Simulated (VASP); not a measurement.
# MgAlPS (an interface model) in VASP: single point with LDA

Aim: the single point of MgAlPS (an interface model) with LDA.

Program: VASP 6.6.1. These are calculated values, not measurements. Logs are shortened: lines on timing, memory, paths and dates and some standing lists are left out, and cuts for length are marked.

**1. The structure**

The cell holds a interface, 16 atoms: a = 3.955 Å, b = 5.594 Å, c = 15.533 Å, α = 90.00°, β = 90.00°, γ = 90.00°.

The cell was built by a generator and needn't be a form met in nature.

**2. Single point, LDA**

INCAR reads:

```
SYSTEM = MgAlPS
PREC = Accurate
ENCUT = 520
EDIFF = 1E-6
ISMEAR = 0
SIGMA = 0.03
LREAL = Auto
LASPH = .TRUE.
NELM = 100
ALGO = Fast
ISIF = 2
LWAVE = .FALSE.
LCHARG = .FALSE.
GGA = CA
NBANDS = 46
```

KPOINTS reads:

```
regular mesh
0
G
  6 6 2
  0 0 0
```

POSCAR reads:

```
MgAlPS
1.0
    3.9554811115      0.0000000000      0.0000000000
    0.0000000000      5.5938950236      0.0000000000
    0.0000000000      0.0000000000     15.5331850513
Al P Mg S
4 4 4 4
Direct
    0.0000000000     -0.0086871352      0.0031258063
    0.5000000000      0.4749823338      0.1221933806
    0.0000000000      0.9749823338      0.2425096426
    0.5000000000      0.4913128648      0.3615772169
    0.5000000000      0.2241975145      0.0003121982
    0.0000000000      0.7196401465      0.1198058951
    0.5000000000      0.2196401465      0.2448971281
    0.0000000000      0.7241975145      0.3643908250
    0.0000000000      1.0102658264      0.4876902579
    0.5000000000      0.5288452952      0.6166810218
    0.0000000000      1.0288452952      0.7480220014
    0.5000000000      0.5102658264      0.8770127653
    0.5000000000      0.2719580052      0.4885957051
    0.0000000000      0.7787980136      0.6204932138
    0.5000000000      0.2787980136      0.7442098094
    0.0000000000      0.7719580052      0.8761073181
```

Potentials or basis: VASP PAW LDA potentials, release 64 (Al, P, Mg, S).

On the command line:

```console
cat potpaw_LDA.64/Al/POTCAR potpaw_LDA.64/P/POTCAR potpaw_LDA.64/Mg/POTCAR potpaw_LDA.64/S/POTCAR > POTCAR
mpirun -np 1 vasp_std > vasp.out
```

OUTCAR:

```text
SYSTEM = MgAlPS
   PREC = Accurate
   ENCUT = 520
   EDIFF = 1E-6
   ISMEAR = 0
   LREAL = Auto
   LASPH = .TRUE.
   NELM = 100
   ISIF = 2
   GGA = CA

 ion  position               nearest neighbor table
   1  0.000  0.991  0.003-  16 2.32   6 2.37   5 2.37   5 2.37
   2  0.500  0.475  0.122-   5 2.36   7 2.38   6 2.41   6 2.41
   3  0.000  0.975  0.243-   8 2.36   6 2.38   7 2.41   7 2.41
   4  0.500  0.491  0.362-  13 2.32   7 2.37   8 2.37   8 2.37
   5  0.500  0.224  0.000-   2 2.36   1 2.37   1 2.37  12 2.50
   6  0.000  0.720  0.120-   1 2.37   3 2.38   2 2.41   2 2.41
[... 8 lines left out ...]
  15  0.500  0.279  0.744-  11 2.42  11 2.42  10 2.42  12 2.44
  16  0.000  0.772  0.876-   1 2.32  11 2.45  12 2.46  12 2.46

  LATTYP: Found a simple orthorhombic cell.
 ALAT       =     3.9554811115
 B/A-ratio  =     1.4142135598
 C/A-ratio  =     3.9270027118

  Lattice vectors:

 A1 = (   3.9554811115,   0.0000000000,   0.0000000000)
 A2 = (   0.0000000000,   5.5938950236,   0.0000000000)
 A3 = (   0.0000000000,   0.0000000000,  15.5331850513)

Analysis of symmetry for initial positions (statically):
=====================================================================
 Subroutine PRICEL returns:
 Original cell was already a primitive cell.

 Routine SETGRP: Setting up the symmetry group for a
 simple orthorhombic supercell.

 Subroutine GETGRP returns: Found  4 space group operations
 (whereof  2 operations were pure point group operations)
 out of a pool of  8 trial point group operations.

The static configuration has the point symmetry C_1h.
 The point group associated with its full space group is C_2v.

Analysis of symmetry for dynamics (positions and initial velocities):
=====================================================================
 Subroutine PRICEL returns:
 Original cell was already a primitive cell.

 Routine SETGRP: Setting up the symmetry group for a
 simple orthorhombic supercell.

 Subroutine GETGRP returns: Found  4 space group operations
 (whereof  2 operations were pure point group operations)
 out of a pool of  8 trial point group operations.

The dynamic configuration has the point symmetry C_1h.
 The point group associated with its full space group is C_2v.

 Subroutine INISYM returns: Found  4 space group operations
 (whereof  2 operations are pure point group operations),
 and found     1 'primitive' translations

----------------------------------------------------------------------------------------

                                     Primitive cell

  volume of cell :     343.6957

  direct lattice vectors                    reciprocal lattice vectors
     3.955481112  0.000000000  0.000000000     0.252813747  0.000000000  0.000000000
     0.000000000  5.593895024  0.000000000     0.000000000  0.178766315  0.000000000
     0.000000000  0.000000000 15.533185051     0.000000000  0.000000000  0.064378297

  length of vectors
     3.955481112  5.593895024 15.533185051     0.252813747  0.178766315  0.064378297

  position of ions in fractional coordinates (direct lattice)
     0.000000000  0.991312865  0.003125806
     0.500000000  0.474982334  0.122193381
     0.000000000  0.974982334  0.242509643
     0.500000000  0.491312865  0.361577217
     0.500000000  0.224197514  0.000312198
     0.000000000  0.719640146  0.119805895
[... 8 lines left out ...]
     0.500000000  0.278798014  0.744209809
     0.000000000  0.771958005  0.876107318

  ion indices of the primitive-cell ions
   primitive index   ion index
                 1           1
                 2           2
                 3           3
                 4           4
                 5           5
                 6           6
[... 8 lines left out ...]
                15          15
                16          16

----------------------------------------------------------------------------------------

 KPOINTS: regular mesh

Automatic generation of k-mesh.
 Grid dimensions read from file:
 generate k-points for:    6    6    2

 Generating k-lattice:

  Cartesian coordinates                     Fractional coordinates (reciprocal lattice)
     0.042135624  0.000000000  0.000000000     0.166666667  0.000000000  0.000000000
     0.000000000  0.029794386  0.000000000     0.000000000  0.166666667  0.000000000
     0.000000000  0.000000000  0.032189148     0.000000000  0.000000000  0.500000000

  Length of vectors
     0.042135624  0.029794386  0.032189148

  Shift w.r.t. Gamma in fractional coordinates (k-lattice)
     0.000000000  0.000000000  0.000000000

 Subroutine IBZKPT returns following result:
 ===========================================

 Found     32 irreducible k-points:

 Following reciprocal coordinates:
            Coordinates               Weight
  0.000000  0.000000  0.000000      1.000000
  0.166667  0.000000  0.000000      2.000000
  0.333333  0.000000  0.000000      2.000000
  0.500000  0.000000  0.000000      1.000000
  0.000000  0.166667  0.000000      2.000000
  0.166667  0.166667  0.000000      4.000000
[... 16 lines left out ...]
  0.333333  0.166667  0.500000      4.000000
  0.500000  0.166667  0.500000      2.000000
 [... further k-points ...]
   k-points           NKPTS =     32   k-points in BZ     NKDIM =     32   number of bands    NBANDS=     46
   number of dos      NEDOS =    301   number of ions     NIONS =     16
   total plane-waves  NPLWV = 151200
   dimension x,y,z NGX =    30 NGY =   42 NGZ =  120
   dimension x,y,z NGXF=    60 NGYF=   84 NGZF=  240
   ions per type =               4   4   4   4
   NGX,Y,Z   is equivalent  to a cutoff of  12.61, 12.48, 12.84 a.u.
   NGXF,Y,Z  is equivalent  to a cutoff of  25.22, 24.96, 25.69 a.u.
 SYSTEM =  MgAlPS
   PREC   = accura    normal or accurate (medium, high low for compatibility)
   ISTART =      0    job   : 0-new  1-cont  2-samecut
   ICHARG =      2    charge: 1-file 2-atom 10-const
   ISPIN  =      1    spin polarized calculation?
   LNONCOLLINEAR =      F non collinear calculations
   LSORBIT =      F    spin-orbit coupling
   LASPH  =      T    aspherical Exc in radial PAW
   ENCUT  =  520.0 eV  38.22 Ry    6.18 a.u.   7.35 10.40 28.88*2*pi/ulx,y,z
   NELM   =    100;   NELMIN=  2; NELMDL= -5     # of ELM steps
   EDIFF  = 0.1E-05   stopping-criterion for ELM
   LREAL  =      T    real-space projection
   EDIFFG = 0.1E-04   stopping-criterion for IOM
   NSW    =      0    number of steps for IOM
   IBRION =     -1    ionic relax: 0-MD 1-quasi-New 2-CG
   NFREE  =      0    steps in history (QN), initial steepest desc. (CG)
   ISIF   =      2    stress and relaxation
   ISYM   =      2    0-nonsym 1-usesym 2-fastsym
   POTIM  = 0.5000    time-step for ionic-motion
   TEBEG  =    0.0;   TEEND  =   0.0 temperature during run
   PSTRESS=    0.0 pullay stress
   NELECT =      64.0000    total number of electrons
   NUPDOWN=      -1.0000    fix difference up-down
   EMIN   =  10.00;   EMAX   =-10.00  energy-range for DOS
   EFERMI =   0.00;   METHOD = LEGACY
   ISMEAR =     0;   SIGMA  =   0.03  broadening in eV -4-tet -1-fermi 0-gaus
   EFERMI_NEDOS =   21; number of points for ismear=-14 and -15
   IALGO  =     68    algorithm
   IMIX   =      4    mixing-type and parameters
     AMIX     =   0.40;   BMIX     =  1.00
     AMIX_MAG =   1.60;   BMIX_MAG =  1.00
  volume/ion in A,a.u.               =      21.48       144.96
  Fermi-wavevector in a.u.,A,eV,Ry     =   0.934853  1.766616 11.890820  0.873951
  Thomas-Fermi vector in A             =   2.061701
   LORBIT       =      0    0 simple, 1 ext, 2 COOP (PROOUT), +10 PAW based schemes
   GGA     = CA    functional components
   LHFCALC =     F    Hartree Fock is set to
   AEXX    =    0.0000 exact exchange contribution
   IVDW    =     0    specifies the selected vdW correction
   LEPSILON=     F    determine dielectric tensor
   LRPA    =     F    only Hartree local field effects (RPA)
 non-spin polarized calculation
 RMM-DIIS sequential band-by-band and
 Gauss-broadening in eV      SIGMA  =   0.03
  energy-cutoff  :      520.00
  volume of cell :      343.70
 maximum number of plane-waves:      9292
 NGX is ok and might be reduce to    30
   NGX = 15   NGY = 21   NGZ = 57

 number of electron      64.0000004 magnetization

 Free energy of the ion-electron system (eV)
  ---------------------------------------------------
  ext. energy  EPLUGINS =         0.00000000
  ---------------------------------------------------
  free energy    TOTEN  =       -82.74339626 eV

  energy without entropy =      -82.74339626  energy(sigma->0) =      -82.74339626

 E-fermi :   3.3309     XC(G=0):  -9.1043

 val. band max:        3.1789634150   @ k =   0.0000   0.0000   0.0000
 cond. band min:       5.0152087311   @ k =   0.0000   0.0000   0.0000
 fundamental gap:      1.8362453161
 Fermi energy:         3.3308939677

 k-point     1 :       0.0000    0.0000    0.0000
  band No.  band energies     occupation
      1      -9.4741      2.00000
      2      -9.2970      2.00000
      3      -8.8893      2.00000
      4      -8.5334      2.00000
      5      -7.5907      2.00000
      6      -6.7354      2.00000
[... 36 lines left out ...]
     43       8.2299      0.00000
     44       8.3461      0.00000

 k-point     2 :       0.1667    0.0000    0.0000
  band No.  band energies     occupation
      1      -9.3737      2.00000
      2      -9.2169      2.00000
      3      -8.8291      2.00000
      4      -8.5143      2.00000
      5      -7.4135      2.00000
      6      -6.5809      2.00000
[... 36 lines left out ...]
     43       7.6446      0.00000
     44       8.2339      0.00000

 k-point     3 :       0.3333    0.0000    0.0000
  band No.  band energies     occupation
      1      -9.1349      2.00000
      2      -9.0421      2.00000
      3      -8.7021      2.00000
      4      -8.5098      2.00000
      5      -6.9177      2.00000
      6      -6.1749      2.00000
[... 976 lines left out ...]
     43       8.3022      0.00000
     44       8.3477      0.00000

 k-point    24 :       0.5000    0.1667    0.5000
  band No.  band energies     occupation
      1      -8.9580      2.00000
      2      -8.9579      2.00000
      3      -8.5847      2.00000
      4      -8.5847      2.00000
      5      -6.2316      2.00000
      6      -6.2316      2.00000
[... 36 lines left out ...]
     43       7.9217      0.00000
     44       7.9231      0.00000

 [... further k-points ...]

 [bands above 44 left out]

------------------------ aborting loop because EDIFF is reached ----------------------------------------

  FORCE on cell =-STRESS in cart. coord.  units (eV):
  Direction    XX          YY          ZZ          XY          YZ          ZX
  --------------------------------------------------------------------------------------
  -------------------------------------------------------------------------------------
  Total       -6.4644084     -4.7068563     -1.7438458      0.0000000      0.0000000      0.0000000
  in kB      -30.1345856    -21.9415536     -8.1291384      0.0000000      0.0000000      0.0000000
  external PRESSURE =     -20.0684259 kB  Pullay stress =       0.0000000 kB

 VOLUME and BASIS-vectors are now :
 -----------------------------------------------------------------------------
  energy-cutoff  :      520.00
  volume of cell :      343.70
      direct lattice vectors                 reciprocal lattice vectors
     3.955481112  0.000000000  0.000000000     0.252813747  0.000000000  0.000000000
     0.000000000  5.593895024  0.000000000     0.000000000  0.178766315  0.000000000
     0.000000000  0.000000000 15.533185051     0.000000000  0.000000000  0.064378297

 POSITION                                       TOTAL-FORCE (eV/Angst)
 -----------------------------------------------------------------------------------
      0.00000      5.54530      0.04855         0.000000     -0.004668     -0.016323
      1.97774      2.65700      1.89805         0.000000      0.004324      0.001573
      0.00000      5.45395      3.76695         0.000000      0.004324     -0.001573
      1.97774      2.74835      5.61645         0.000000     -0.004668      0.016323
      1.97774      1.25414      0.00485         0.000000      0.006416     -0.008011
      0.00000      4.02559      1.86097         0.000000     -0.005538     -0.007689
[... 8 lines left out ...]
      1.97774      1.55957     11.55995         0.000000     -0.001168     -0.003219
      0.00000      4.31825     13.60874         0.000000      0.005989     -0.013471
 -----------------------------------------------------------------------------------
    total drift:                                0.000000     -0.013590     -0.000003

  FREE ENERGIE OF THE ION-ELECTRON SYSTEM (eV)
  ---------------------------------------------------
  free  energy   TOTEN  =       -82.7433962566 eV

  energy  without entropy=      -82.7433962566  energy(sigma->0) =      -82.74339626
```

Run time: 8.3 min. Hardware: 1 thread of Intel Xeon Platinum 8375C at 2.90GHz (Ice Lake), shared host; peak memory 0.48 GiB.

What came out:

```yaml
Free_energy: -82.7434 eV
Pressure: -2.0 GPa
Largest_force: 0.017 eV/Å
Band_gap_on_the_k_mesh: 1.84 eV, direct
```

Forces in eV/Å, atoms in the order of the input:
```
Al   0.000 -0.005 -0.016
Al   0.000  0.004  0.002
Al   0.000  0.004 -0.002
Al   0.000 -0.005  0.016
P    0.000  0.006 -0.008
P    0.000 -0.006 -0.008
P    0.000 -0.006  0.008
P    0.000  0.006  0.008
Mg   0.000 -0.009 -0.007
Mg   0.000  0.004  0.003
Mg   0.000  0.004 -0.003
Mg   0.000 -0.009  0.007
S    0.000  0.006  0.013
S    0.000 -0.001  0.003
S    0.000 -0.001 -0.003
S    0.000  0.006 -0.013
```

Levels at points of the mesh, in eV from the valence-band top:
```tsv
k point	band 29	band 30	band 31	band 32	band 33	band 34	band 35	band 36
(0.00, 0.00, 0.00)	-0.32	-0.27	-0.15	0.00	1.84	2.46	2.63	2.75
(0.50, 0.00, 0.00)	-1.64	-1.64	-0.61	-0.61	1.92	1.92	2.85	2.85
(0.00, 0.50, 0.00)	-0.73	-0.73	-0.68	-0.68	2.81	2.81	3.12	3.12
(0.50, 0.50, 0.00)	-0.85	-0.85	-0.61	-0.61	3.15	3.15	4.07	4.07
(0.00, 0.00, 0.50)	-0.59	-0.33	-0.16	0.00	1.92	2.47	2.92	3.15
(0.50, 0.00, 0.50)	-1.56	-1.56	-0.71	-0.71	2.10	2.10	2.53	2.53
(0.00, 0.50, 0.50)	-0.73	-0.73	-0.70	-0.70	2.85	2.85	3.18	3.18
(0.50, 0.50, 0.50)	-0.93	-0.93	-0.71	-0.71	3.38	3.38	3.97	3.97
```
